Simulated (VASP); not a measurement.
A convergence study with VASP on TiC (rock salt): one setting is varied, all else stays as given below, so the limit is that of these other settings. Each run relaxes cell and ions from the cell shown.

```
TiC
1.0
    0.00000     2.16500     2.16500
    2.16500     0.00000     2.16500
    2.16500     2.16500     0.00000
Ti C
1 1
Direct
  0.00000   0.00000   0.00000
  0.50000   0.50000   0.50000
```

All values below come from PBEsol GGA, VASP's PBE PAW potentials (set 64) (plane waves; VASP). The tightest run used: 700 eV cut-off, 19×19×19 Γ-centred mesh, first-order Methfessel-Paxton smearing of 0.10 eV, potentials Ti_sv C.

| setting | relaxed volume (Å³/atom) | E (eV/atom) | irreducible k-points |
|---|---|---|---|
| 2×2×2 mesh | 10.435 | -9.1896 | 3 |
| 3×3×3 mesh | 9.943 | -9.7898 | 4 |
| 4×4×4 mesh | 9.862 | -9.8797 | 8 |

These are the cheaper rows. Estimate the results at 19×19×19 mesh, and how far the last row shown lies from them.

```
quantity                  tightest run  last row shown is off by
------------------------  ------------  ------------------------
relaxed volume (Å³/atom)         9.899                    -0.037
E (eV/atom)                    -9.9030                    0.0233
```

The compound is TiC in the rock salt structure.
